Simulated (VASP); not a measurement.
Given:

```
CELL_PARAMETERS angstrom
      7.28354     0.00000     0.00000
      0.00000     6.82974     0.00000
      0.00000     0.00000    25.74896
ATOMIC_POSITIONS crystal
  Cd 0.16667 0.00000 0.33669
  Cd 0.83333 0.50000 0.33669
  Cd 0.66667 0.00000 0.41834
  Cd 0.33333 0.50000 0.41834
  Cd 0.16667 0.00000 0.50000
  Cd 0.83333 0.50000 0.50000
  Cd 0.66667 0.00000 0.58166
  Cd 0.33333 0.50000 0.58166
  Cd 0.16667 0.00000 0.66331
  Cd 0.83333 0.50000 0.66331
  S  0.16667 0.37700 0.33669
  S  0.83333 0.87700 0.33669
  S  0.66667 0.37700 0.41834
  S  0.33333 0.87700 0.41834
  S  0.16667 0.37700 0.50000
  S  0.83333 0.87700 0.50000
  S  0.66667 0.37700 0.58166
  S  0.33333 0.87700 0.58166
  S  0.16667 0.37700 0.66331
  S  0.83333 0.87700 0.66331
```

These are PBE GGA, VASP's PBE PAW potentials (set 64) (plane waves; VASP 6.6.1) values and carry that method's errors. Numerical set-up: PREC = Normal, LREAL = Auto, EDIFF = 1E-5, 400 eV cut-off, 3×3×1 Γ-centred mesh, Gaussian smearing of 0.050 eV, potentials Cd S.

### Question
The ions are relaxed. Predict the relaxed structure.

### Answer

```
CELL_PARAMETERS angstrom
      7.28354     0.00000     0.00000
      0.00000     6.82974     0.00000
      0.00000     0.00000    25.74896
ATOMIC_POSITIONS crystal
  Cd 0.11415 0.03149 0.35394
  Cd 0.88585 0.53149 0.35394
  Cd 0.66701 0.98809 0.41588
  Cd 0.33299 0.48809 0.41588
  Cd 0.16551 0.98929 0.50000
  Cd 0.83449 0.48929 0.50000
  Cd 0.66701 0.98809 0.58412
  Cd 0.33299 0.48809 0.58412
  Cd 0.11415 0.03149 0.64606
  Cd 0.88585 0.53149 0.64606
  S  0.18289 0.37609 0.33174
  S  0.81711 0.87609 0.33174
  S  0.66922 0.36802 0.41805
  S  0.33078 0.86802 0.41805
  S  0.17071 0.36833 0.50000
  S  0.82929 0.86833 0.50000
  S  0.66922 0.36802 0.58195
  S  0.33078 0.86802 0.58195
  S  0.18289 0.37609 0.66826
  S  0.81711 0.87609 0.66826
```

### Question
How much energy does the relaxation gain?

### Answer
The energy (σ→0) changes by -82.4 meV/atom, in 22 ionic steps.

The cell is a thin slab with vacuum, built from CdS (wurtzite): (110) face.
